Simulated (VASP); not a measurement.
All values below come from PBEsol GGA, VASP's PBE PAW potentials (set 64) (plane waves; VASP).

The input files of a VASP run:

### POSCAR
```
Ga2In2As4
1
    5.8778147087     0.0000000000     0.0000000000
    0.0000000000     5.8778147087    -0.0000000000
    0.0000000000     0.0000000000     5.8924827098
In As Ga
2 4 2
Direct
  0.0000000000   0.0000000000   0.0000000000
  0.5000000000   0.5000000000   0.0000000000
  0.2500000000   0.2500000000   0.2697012209
  0.7500000000   0.7500000000   0.2697012209
  0.7500000000   0.2500000000   0.7302987791
  0.2500000000   0.7500000000   0.7302987791
  0.5000000000   0.0000000000   0.5000000000
  0.0000000000   0.5000000000   0.5000000000
```

**KPOINTS**
```
Automatic mesh
0
Gamma
5 5 5
0 0 0
```

### INCAR
```
ISMEAR = 1   ! Methfessel-Paxton
LCHARG = .False.
EDIFF = 1E-6
LREAL = .False.   ! projection in real space or not
ISIF = 3   ! ions, shape and volume
NSW = 60   ! most ionic steps
LASPH = .True.
ENCUT = 400
NELM = 100
ALGO = Normal   ! blocked Davidson
LWAVE = .False.
IBRION = 2
EDIFFG = -0.02   ! ionic stop
LMAXMIX = 4   ! l cut-off of mixed one-centre charges
GGA = PS
SYSTEM = Ga2In2As4
PREC = Accurate
SIGMA = 0.1   ! width (eV)
```

POTCAR, in this order: In_d As Ga_d (PBE.64 set). Program: vasp_std.

The resulting files:

### OSZICAR
```
       N       E                     dE             d eps       ncg     rms          rms(c)
DAV:   1     0.600597231499E+03    0.60060E+03   -0.27842E+04  1556   0.175E+03
DAV:   2     0.553407540178E+02   -0.54526E+03   -0.53366E+03  1644   0.466E+02
DAV:   3    -0.305437494275E+02   -0.85885E+02   -0.83514E+02  1791   0.182E+02
DAV:   4    -0.357929080079E+02   -0.52492E+01   -0.52161E+01  1938   0.438E+01
DAV:   5    -0.359724894261E+02   -0.17958E+00   -0.17928E+00  2365   0.843E+00    0.770E+00
DAV:   6    -0.351104759762E+02    0.86201E+00   -0.17160E+00  2071   0.154E+01    0.414E+00
DAV:   7    -0.350042224409E+02    0.10625E+00   -0.82829E-01  2165   0.478E+00    0.121E+00
DAV:   8    -0.349974551113E+02    0.67673E-02   -0.13423E-01  1970   0.380E+00    0.479E-01
DAV:   9    -0.349968845982E+02    0.57051E-03   -0.16151E-02  2085   0.175E+00    0.260E-01
DAV:  10    -0.349972074588E+02   -0.32286E-03   -0.23403E-03  2155   0.405E-01    0.166E-01
DAV:  11    -0.349973136564E+02   -0.10620E-03   -0.52727E-04  2234   0.149E-01    0.116E-01
DAV:  12    -0.349973024749E+02    0.11181E-04   -0.11420E-04  1723   0.863E-02    0.251E-02
DAV:  13    -0.349973045807E+02   -0.21058E-05   -0.26624E-05  1938   0.200E-02    0.744E-03
DAV:  14    -0.349973048027E+02   -0.22200E-06   -0.52370E-06  1532   0.124E-02
   1 F= -.34997305E+02 E0= -.34997454E+02  d E =-.349973E+02
       N       E                     dE             d eps       ncg     rms          rms(c)
DAV:   1    -0.350124052431E+02   -0.15101E-01   -0.31945E-01  2018   0.673E+00    0.736E-01
DAV:   2    -0.350009307855E+02    0.11474E-01   -0.34521E-02  2018   0.255E+00    0.315E-01
DAV:   3    -0.349982848621E+02    0.26459E-02   -0.64969E-03  2100   0.980E-01    0.109E-01
DAV:   4    -0.349981611980E+02    0.12366E-03   -0.74307E-04  1763   0.221E-01    0.674E-02
DAV:   5    -0.349981099045E+02    0.51294E-04   -0.57296E-05  2042   0.792E-02    0.225E-02
DAV:   6    -0.349981084314E+02    0.14730E-05   -0.18643E-05  1750   0.452E-02    0.677E-03
DAV:   7    -0.349981086152E+02   -0.18375E-06   -0.12577E-06   977   0.105E-02
   2 F= -.34998109E+02 E0= -.34998240E+02  d E =-.803812E-03
       N       E                     dE             d eps       ncg     rms          rms(c)
DAV:   1    -0.349983109383E+02   -0.20251E-03   -0.43349E-03  2018   0.787E-01    0.853E-02
DAV:   2    -0.349981574597E+02    0.15348E-03   -0.46429E-04  2026   0.293E-01    0.368E-02
DAV:   3    -0.349981198179E+02    0.37642E-04   -0.87481E-05  2114   0.114E-01    0.123E-02
DAV:   4    -0.349981169083E+02    0.29096E-05   -0.97765E-06  1627   0.255E-02    0.737E-03
DAV:   5    -0.349981152869E+02    0.16214E-05   -0.60037E-07   889   0.900E-03    0.192E-03
DAV:   6    -0.349981150286E+02    0.25828E-06   -0.32769E-07   864   0.579E-03
   3 F= -.34998115E+02 E0= -.34998248E+02  d E =-.810226E-03
       N       E                     dE             d eps       ncg     rms          rms(c)
DAV:   1    -0.349989706808E+02   -0.85539E-03   -0.22403E-02  2031   0.971E-01    0.169E-01
DAV:   2    -0.349985651893E+02    0.40549E-03   -0.97083E-04  2001   0.377E-01    0.969E-02
DAV:   3    -0.349983486792E+02    0.21651E-03   -0.22756E-04  2373   0.161E-01    0.196E-02
DAV:   4    -0.349983489418E+02   -0.26267E-06   -0.50198E-05  1605   0.512E-02    0.138E-02
DAV:   5    -0.349983483668E+02    0.57507E-06   -0.52887E-06  1645   0.231E-02
   4 F= -.34998348E+02 E0= -.34998460E+02  d E =-.233338E-03
       N       E                     dE             d eps       ncg     rms          rms(c)
DAV:   1    -0.350005667339E+02   -0.22178E-02   -0.76796E-02  2025   0.180E+00    0.312E-01
DAV:   2    -0.349991761431E+02    0.13906E-02   -0.33191E-03  1987   0.692E-01    0.179E-01
DAV:   3    -0.349984368990E+02    0.73924E-03   -0.77938E-04  2424   0.297E-01    0.366E-02
DAV:   4    -0.349984387524E+02   -0.18534E-05   -0.17408E-04  1608   0.963E-02    0.256E-02
DAV:   5    -0.349984376272E+02    0.11252E-05   -0.17128E-05  2018   0.398E-02    0.742E-03
DAV:   6    -0.349984374295E+02    0.19766E-06   -0.21143E-06  1112   0.187E-02
   5 F= -.34998437E+02 E0= -.34998515E+02  d E =-.322401E-03
```

OUTCAR:
```
------------------------ aborting loop because EDIFF is reached ----------------------------------------
  FORCE on cell =-STRESS in cart. coord.  units (eV):
  Direction    XX          YY          ZZ          XY          YZ          ZX
  --------------------------------------------------------------------------------------
  Total       -0.0144166     -0.0144166     -0.0641885      0.0000000      0.0000000      0.0000000
  in kB       -0.1138221     -0.1138221     -0.5067827      0.0000000      0.0000000      0.0000000
  external PRESSURE =      -0.2448089 kB  Pullay stress =       0.0000000 kB
  volume of cell :      202.93
      direct lattice vectors                 reciprocal lattice vectors
     5.858514465  0.000000000  0.000000000     0.170691735  0.000000000  0.000000000
     0.000000000  5.858514465  0.000000000     0.000000000  0.170691735  0.000000000
     0.000000000 -0.000000000  5.912495467     0.000000000 -0.000000000  0.169133322
 POSITION                                       TOTAL-FORCE (eV/Angst)
 -----------------------------------------------------------------------------------
      0.00000      0.00000      0.00000         0.000000     -0.000000      0.000000
      2.92926      2.92926      0.00000         0.000000     -0.000000      0.000000
      1.46463      1.46463      1.59545         0.000000      0.000000     -0.006538
      4.39389      4.39389      1.59545         0.000000      0.000000     -0.006538
      4.39389      1.46463      4.31704         0.000000     -0.000000      0.006538
      1.46463      4.39389      4.31704        -0.000000     -0.000000      0.006538
      2.92926     -0.00000      2.95625        -0.000000     -0.000000      0.000000
      0.00000      2.92926      2.95625        -0.000000      0.000000      0.000000
 -----------------------------------------------------------------------------------
    total drift:                               -0.000000      0.000000      0.000000
  FREE ENERGIE OF THE ION-ELECTRON SYSTEM (eV)
  ---------------------------------------------------
  free  energy   TOTEN  =       -34.9984374295 eV

  energy  without entropy=      -34.9986695937  energy(sigma->0) =      -34.99851482

 reached required accuracy - stopping structural energy minimisation
```
(Selected blocks of OUTCAR.)

CONTCAR:
```
Ga2In2As4
   1.00000000000000
     5.8585144649235499    0.0000000000000000    0.0000000000000000
     0.0000000000000000    5.8585144649235499    0.0000000000000000
     0.0000000000000000   -0.0000000000000000    5.9124954667716647
  In              As              Ga
     2     4     2
Direct
     0.0000000000000000    0.0000000000000000    0.0000000000000000
     0.5000000000000000    0.5000000000000000    0.0000000000000000
     0.2500000000000000    0.2500000000000000    0.2698444421542329
     0.7500000000000000    0.7500000000000000    0.2698444421542329
     0.7500000000000000    0.2500000000000000    0.7301555578457599
     0.2500000000000000    0.7500000000000000    0.7301555578457599
     0.5000000000000000    0.0000000000000000    0.5000000000000000
     0.0000000000000000    0.5000000000000000    0.5000000000000000
```

OUTCAR:
```
 val. band max:        3.9239809365   @ k =   0.2000   0.2000   0.0000

 cond. band min:       4.0761031812   @ k =   0.0000   0.0000   0.0000


 Fermi energy:         4.0636005713

 k-point     1 :       0.0000    0.0000    0.0000
  band No.  band energies     occupation
      1     -10.8140      2.00000
      2     -10.8031      2.00000
      3     -10.8031      2.00000
      4     -10.7421      2.00000
      5     -10.7421      2.00000
      6     -10.7163      2.00000
      7     -10.7074      2.00000
      8     -10.6934      2.00000
      9     -10.6926      2.00000
     10     -10.6753      2.00000
     11     -10.3697      2.00000
     12     -10.3222      2.00000
     13     -10.3222      2.00000
     14     -10.2276      2.00000
     15     -10.2276      2.00000
     16     -10.1875      2.00000
     17     -10.1826      2.00000
     18     -10.1619      2.00000
     19     -10.1423      2.00000
     20     -10.1287      2.00000
     21      -8.2078      2.00000
     22      -5.9904      2.00000
     23      -5.9774      2.00000
     24      -5.9774      2.00000
     25      -2.7447      2.00000
     26      -2.2947      2.00000
     27      -1.7888      2.00000
     28       1.3880      2.00000
     29       1.5216      2.00000
     30       1.5216      2.00000
     31       1.5506      2.00000
     32       1.5506      2.00000
     33       1.7240      2.00000
     34       3.8832      2.02853
     35       3.8991      2.04201
     36       4.0761      0.79021
     37       4.0761      0.79021
     38       5.4303     -0.00000
     39       5.4303     -0.00000
     40       5.5440     -0.00000
     41       5.6134     -0.00000
     42       5.8568     -0.00000
     43       5.9800     -0.00000

 k-point     2 :       0.2000    0.0000    0.0000
  band No.  band energies     occupation
      1     -10.8103      2.00000
      2     -10.8013      2.00000
      3     -10.7976      2.00000
      4     -10.7486      2.00000
      5     -10.7415      2.00000
...
```

Unless said otherwise, spin-orbit coupling is left out, though it shifts the bands of the heavy elements here.

The printed band edges don't mean a gap: bands 36 and 37 touch at Γ and are partly filled, so the run is gapless. PBEsol underestimates gaps, and real GaAs–InAs alloys are semiconductors.

The structure was generated: Ga2In2As4 was put into an ordered model structure (P-4m2), which need not be its known phase. This run relaxes it. Symmetry was kept, so distortions that lower it aren't found. The start is the result of an earlier pass.
